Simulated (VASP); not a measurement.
# CdOs with AM05: from relaxation to properties

Aim: relax CdOs, then compute properties on the relaxed cell. The steps: relaxing cell and atoms (AM05), second relaxation, single point with fields (AM05), bands along the symmetry lines (AM05), total and projected DOS (AM05) and band structure (AM05 + SOC). The cell is invented: it takes the structure of COD entry 1524979, CdPd (space group 123 there), with some of its atoms replaced by other elements, volume scaled by an estimate. It may not be a known or stable phase.

Calculated with VASP 6.6.1; AM05; plane waves and PAW (Os, Cd), in the first sound run; inputs show where later runs differ.

## 1. The structure

Before any relaxation, the start is as follows. The structure is tetragonal, space group P4/mmm (No. 123). The conventional cell has a = 3.025 Å, b = 3.025 Å, c = 3.628 Å, α = 90.00°, β = 90.00°, γ = 90.00°. Nearest to Os lie 8 Cd at 2.80 Å and 4 Os at 3.02 Å. Nearest to Cd lie 8 Os at 2.80 Å and 4 Cd at 3.02 Å. It derives from CdPd. It takes the structure of COD entry 1524979, CdPd (space group 123 there), with some of its atoms replaced by other elements, volume scaled by an estimate. Farther neighbours are not listed.

## 2. Relaxing cell and atoms (AM05)

Properties are meant for the cell that this level of theory prefers, so cell and atoms are relaxed first (ISIF = 3) until forces and stress are small; EDIFFG sets the threshold. AM05 is built from the electron gas and the surface model, and does well on lattice constants.

File INCAR:

```
SYSTEM = CdOs
PREC = Accurate
ENCUT = 400
EDIFF = 1E-06
NELM = 100
ISMEAR = 1
SIGMA = 0.2
LREAL = .FALSE.
ALGO = Normal
GGA = AM
LORBIT = 11
LWAVE = .FALSE.
LCHARG = .FALSE.
IBRION = 2
NSW = 60
ISIF = 3
EDIFFG = -0.01
```

File POSCAR:

```
CdOs
1.0
    3.0249450000      0.0000000000      0.0000000000
    0.0000000000      3.0249450000      0.0000000000
    0.0000000000      0.0000000000      3.6278150000
Os Cd
1 1
Direct
    0.5000000000      0.5000000000      0.5000000000
    0.0000000000      0.0000000000      0.0000000000
```

File KPOINTS:

```
Automatic mesh
0
Gamma
9 9 7
0 0 0
```

PAW data sets: Os and Cd (PBE family, release 64).

Command:

```
$ mpirun -np 1 vasp_std
```

The program printed:

```text
[banner, memory and clock lines left out]
running    1 mpi-ranks, on    1 nodes
 distrk:  each k-point on    1 cores,    1 groups
 distr:  one band on    1 cores,    1 groups

 POSCAR found type information on POSCAR OsCd
 POSCAR found :  2 types and       2 ions
|                                                                             |
|               ----> ADVICE to this user running VASP <----                  |
|                                                                             |
|     You enforced a specific xc type in the INCAR file but a different       |
|     [... a line on the potential file left out ...]
|     I HOPE YOU KNOW WHAT YOU ARE DOING!                                     |
|                                                                             |

 LDA part: xc-table for (Slater+PW92), standard interpolation
 POSCAR, INCAR and KPOINTS ok, starting setup
 FFT: planning ... GRIDC
 FFT: planning ... GRID_SOFT
 FFT: planning ... GRID
 WAVECAR not read
 entering main loop
       N       E                     dE             d eps       ncg     rms          rms(c)
DAV:   1     0.115128548709E+03    0.11513E+03   -0.93378E+03  1728   0.116E+03
DAV:   2    -0.728614476789E+01   -0.12241E+03   -0.11770E+03  1788   0.352E+02
DAV:   3    -0.113322371231E+02   -0.40461E+01   -0.39417E+01  2010   0.624E+01
DAV:   4    -0.113603919538E+02   -0.28155E-01   -0.28022E-01  1896   0.457E+00
DAV:   5    -0.113604991644E+02   -0.10721E-03   -0.10721E-03  2028   0.282E-01    0.127E+01
DAV:   6    -0.108509338986E+02    0.50957E+00   -0.10858E+00  1854   0.126E+01    0.716E+00
DAV:   7    -0.107796666976E+02    0.71267E-01   -0.17577E-01  1974   0.493E+00    0.292E+00
DAV:   8    -0.107726501652E+02    0.70165E-02   -0.23560E-02  1848   0.222E+00    0.423E-01
DAV:   9    -0.107725143071E+02    0.13586E-03   -0.54009E-04  1886   0.228E-01    0.768E-02
DAV:  10    -0.107725283778E+02   -0.14071E-04   -0.25863E-05  1890   0.511E-02    0.214E-02
DAV:  11    -0.107725318031E+02   -0.34253E-05   -0.45977E-06  1872   0.237E-02    0.364E-03
DAV:  12    -0.107725320594E+02   -0.25633E-06   -0.22582E-07   894   0.507E-03
   1 F= -.10772532E+02 E0= -.10770026E+02  d E =-.107725E+02
 curvature:   0.00 expect dE= 0.000E+00 dE for cont linesearch  0.000E+00
 trial: gam= 0.00000 g(F)=  0.000E+00 g(S)=  0.111E+00 ort = 0.000E+00 (trialstep = 0.100E+01)
 search vector abs. value=  0.111E+00
 bond charge predicted
       N       E                     dE             d eps       ncg     rms          rms(c)
DAV:   1    -0.121729407856E+02   -0.14004E+01   -0.28819E+01  1716   0.717E+01    0.859E+00
DAV:   2    -0.108445058037E+02    0.13284E+01   -0.35189E+00  1722   0.362E+01    0.422E+00
DAV:   3    -0.107485110979E+02    0.95995E-01   -0.45274E-01  1956   0.697E+00    0.125E+00
DAV:   4    -0.107402910110E+02    0.82201E-02   -0.12018E-02  1840   0.157E+00    0.947E-01
DAV:   5    -0.107377778007E+02    0.25132E-02   -0.89693E-03  1824   0.961E-01    0.128E-01
DAV:   6    -0.107376903073E+02    0.87493E-04   -0.70522E-04  1932   0.328E-01    0.903E-02
DAV:   7    -0.107377183763E+02   -0.28069E-04   -0.52965E-05  1884   0.131E-01    0.263E-02
DAV:   8    -0.107377215714E+02   -0.31951E-05   -0.10595E-05  1854   0.441E-02    0.338E-03
DAV:   9    -0.107377215812E+02   -0.97705E-08   -0.14913E-07   888   0.550E-03
   2 F= -.10737722E+02 E0= -.10735279E+02  d E =0.348105E-01
[... from here on, the cycles between the ionic steps are left out ...]
   3 F= -.10795310E+02 E0= -.10792715E+02  d E =-.227783E-01
   4 F= -.10816759E+02 E0= -.10814711E+02  d E =-.214487E-01
   5 F= -.10908789E+02 E0= -.10907990E+02  d E =-.113478E+00
   6 F= -.11047040E+02 E0= -.11046356E+02  d E =-.251730E+00
   7 F= -.11033969E+02 E0= -.11033306E+02  d E =-.238658E+00
   8 F= -.11044330E+02 E0= -.11043627E+02  d E =-.249020E+00
   9 F= -.11047245E+02 E0= -.11046536E+02  d E =-.291480E-02
  10 F= -.11053592E+02 E0= -.11052922E+02  d E =-.926200E-02
  11 F= -.11054966E+02 E0= -.11054578E+02  d E =-.106354E-01
  12 F= -.11056290E+02 E0= -.11055786E+02  d E =-.119594E-01
  13 F= -.11062042E+02 E0= -.11061522E+02  d E =-.575216E-02
  14 F= -.11077019E+02 E0= -.11076447E+02  d E =-.207296E-01
  15 F= -.11097129E+02 E0= -.11096449E+02  d E =-.408393E-01
  16 F= -.11101163E+02 E0= -.11100271E+02  d E =-.448728E-01
 curvature:  -0.05 expect dE=-0.106E-02 dE for cont linesearch -0.981E-03
 ZBRENT: bracketing found
 ZBRENT: interpolating
 opt :   0.3163  next Energy=   -11.104966 (dE=-0.487E-01)
 bond charge predicted
       N       E                     dE             d eps       ncg     rms          rms(c)
DAV:   1    -0.111347851587E+02   -0.33622E-01   -0.66431E-01  1710   0.106E+01    0.124E+00
DAV:   2    -0.111075985448E+02    0.27187E-01   -0.63736E-02  1806   0.418E+00    0.553E-01
DAV:   3    -0.111052985772E+02    0.23000E-02   -0.70552E-03  1998   0.102E+00    0.313E-01
DAV:   4    -0.111050736366E+02    0.22494E-03   -0.45549E-04  1752   0.216E-01    0.126E-01
DAV:   5    -0.111050338403E+02    0.39796E-04   -0.65091E-05  1878   0.820E-02    0.161E-02
DAV:   6    -0.111050348112E+02   -0.97095E-06   -0.63314E-06  1824   0.319E-02
  17 F= -.11105035E+02 E0= -.11104225E+02  d E =-.487450E-01
 curvature:  -0.18 expect dE=-0.388E-05 dE for cont linesearch -0.289E-05
 trial: gam= 0.00000 g(F)=  0.195E-61 g(S)=  0.210E-04 ort =-0.234E-02 (trialstep = 0.780E-01)
 search vector abs. value=  0.210E-04
 reached required accuracy - stopping structural energy minimisation
```

It took 1.9 min on 1 MPI rank of Intel Xeon Platinum 8488C (Sapphire Rapids), shared host; peak memory 0.15 GiB.

The logs omit lines about the potential files and the build; timing stands in the text.

From OUTCAR (step 2):

```text
ion  position               nearest neighbor table
   1  0.500  0.500  0.500-   2 2.80   2 2.80   2 2.80   2 2.80   2 2.80   2 2.80   2 2.80   2 2.80

  LATTYP: Found a simple tetragonal cell.
 ALAT       =     3.0249450000
 C/A-ratio  =     1.1992994914

 Subroutine GETGRP returns: Found 16 space group operations
 (whereof 16 operations were pure point group operations)

The static configuration has the point symmetry D_4h.

 Found     60 irreducible k-points:

   k-points           NKPTS =     60   k-points in BZ     NKDIM =     60   number of bands    NBANDS=     14

   dimension x,y,z NGX =    20 NGY =   20 NGZ =   24
   dimension x,y,z NGXF=    40 NGYF=   40 NGZF=   48

   ENCUT  =  400.0 eV  29.40 Ry    5.42 a.u.   4.93  4.93  5.92*2*pi/ulx,y,z

   NELECT =      20.0000    total number of electrons

 k-points in reciprocal lattice and weights: Automatic mesh
   0.00000000  0.00000000  0.00000000       0.002
   0.11111111  0.00000000  0.00000000       0.007
   0.22222222  0.00000000  0.00000000       0.007
   0.33333333  0.00000000  0.00000000       0.007
   0.44444444  0.00000000  0.00000000       0.007
   0.11111111  0.11111111  0.00000000       0.007
   0.22222222  0.11111111  0.00000000       0.014
   0.33333333  0.11111111  0.00000000       0.014
   0.44444444  0.11111111  0.00000000       0.014
[...]
0.44444444  0.33333333  0.42857143       0.028
   0.44444444  0.44444444  0.42857143       0.014

 average (electrostatic) potential at core
       1 -45.8606       2 -36.0442

 E-fermi :   5.7312

 k-point     1 :       0.0000    0.0000    0.0000
  band No.  band energies     occupation
    ...
      5      -2.6726      2.00000
      6      -2.2467      2.00000
      7       1.4531      2.00000
      8       1.7442      2.00000
      9       4.8926      2.00000
     10       6.1653     -0.00888
     11       6.1653     -0.00888
     12       7.4248     -0.00000
     13      11.1543      0.00000
     14      17.0486      0.00000

 k-point     2 :       0.1111    0.0000    0.0000
  band No.  band energies     occupation
    ...
      5      -2.6504      2.00000
      6      -2.3350      2.00000
      7       1.6018      2.00000
      8       2.0294      2.00000
      9       4.0214      2.00000
     10       6.1771     -0.00711
     11       7.0622     -0.00000
     12       7.2093     -0.00000
     13      11.0535      0.00000
     14      15.3380      0.00000

 k-point     3 :       0.2222    0.0000    0.0000
  band No.  band energies     occupation
    ...
      5      -2.5947      2.00000
      6      -2.5533      2.00000
      7       1.7653      2.00000
      8       2.8964      2.00000
      9       3.0336      2.00000
     10       6.2070     -0.00391
     11       6.2631     -0.00110
     12       8.9162     -0.00000
     13      10.5876      0.00000
     14      12.8609      0.00000

  Total       -0.0193730     -0.0193730      0.0109779      0.0000000      0.0000000     -0.0000000
  in kB       -0.9547635     -0.9547635      0.5410250      0.0000000      0.0000000     -0.0000000
  external PRESSURE =      -0.4561673 kB  Pullay stress =       0.0000000 kB

  energy-cutoff  :      400.00
  volume of cell :       32.51
      direct lattice vectors                 reciprocal lattice vectors
     2.730585930  0.000000000  0.000000000     0.366221765  0.000000000 -0.000000000
     0.000000000  2.730585930  0.000000000     0.000000000  0.366221765 -0.000000000
     0.000000000  0.000000000  4.360144629    -0.000000000 -0.000000000  0.229350190

 POSITION                                       TOTAL-FORCE (eV/Angst)
 -----------------------------------------------------------------------------------
      1.36529      1.36529      2.18007         0.000000      0.000000      0.000000
      0.00000      0.00000      0.00000        -0.000000     -0.000000      0.000000
 -----------------------------------------------------------------------------------
    total drift:                                0.000000      0.000000     -0.000000

  FREE ENERGIE OF THE ION-ELECTRON SYSTEM (eV)
  ---------------------------------------------------
  free  energy   TOTEN  =       -11.1050348112 eV

  energy  without entropy=      -11.1026043105  energy(sigma->0) =      -11.10422464

 reached required accuracy - stopping structural energy minimisation

 total charge
# of ion       s       p       d       tot
------------------------------------------
    1        0.591   0.488   5.990   7.069
    2        0.502   0.473   9.504  10.479
--------------------------------------------------
tot          1.093   0.961  15.494  17.548

[... 3 further parts left out ...]
```

The k-mesh is coarse for a metal. The PAW data sets were made with PBE, which is usual practice but a small mismatch for other functionals. The run keeps the 16 symmetry operations of its start, so it cannot find a distortion of lower symmetry.

The steps of the relaxation:

```csv
step,energy less that of the first step (eV),largest force (eV/Å),pressure (GPa),volume (Å³)
1,0.0000,0.0000,-5.58,33.20
2,0.0348,0.0000,13.36,30.49
3,-0.0228,0.0000,0.82,32.11
4,-0.0442,0.0000,1.27,32.05
5,-0.1363,0.0000,3.20,31.79
6,-0.2745,0.0000,11.37,30.91
7,-0.2614,0.0000,13.56,30.72
8,-0.2718,0.0000,12.07,30.85
9,-0.2747,0.0000,11.89,30.88
10,-0.2811,0.0000,11.32,30.97
11,-0.2824,0.0000,10.37,31.16
12,-0.2838,0.0000,10.72,31.09
13,-0.2895,0.0000,10.00,31.17
14,-0.3045,0.0000,7.94,31.42
15,-0.3246,0.0000,4.08,31.91
16,-0.3286,0.0000,-2.64,32.92
17,-0.3325,0.0000,-0.05,32.51
```

```
     cell as run  before  after   change
           a (Å)   3.025  2.731   -9.7 %
           b (Å)   3.025  2.731   -9.7 %
           c (Å)   3.628  4.360  +20.2 %
volume (Å³/atom)   16.60  16.25   -2.1 %
```

Final coordinates:

```xyz
2
Lattice="2.7306 0.0000 0.0000 0.0000 2.7306 0.0000 0.0000 0.0000 4.3601" Properties=species:S:1:pos:R:3 pbc="T T T"
Os    1.3653    1.3653    2.1801
Cd    0.0000    0.0000    0.0000
```

Numbers from this step:

- electrons: 20
- bands: 14
- irreducible k-points: 60
- symmetry operations: 16
- free energy (TOTEN): -11.11 eV
- energy at zero smearing: -11.10 eV
- Fermi energy: 5.731 eV
- pressure: -0.04562 GPa
- metallic, judged on the points sampled: yes
- SCF cycles over all ionic steps: 118

It ends with forces that vanish by symmetry and a pressure of -0.05 GPa.

[end of part 1 of 4]

[Lines on the potential files, build, host, timing and source positions are cut from VASP's logs without a mark.]

[Logs are printed without paths, hosts, clocks, repeated set-up lines and the standing remarks that a program may print on its own settings, such as how far it seeks lower states.]

[Hosts, paths, dates, database ids (printed as entryN), source tags and the programs' standing remarks are cut or masked in the printed files.]

[A measured line is paired with the nearest computed mode of its activity, which favours agreement.]

[In band tables of VASP the shares of atoms and orbitals are scaled to a sum of 1 inside the atoms' spheres.]
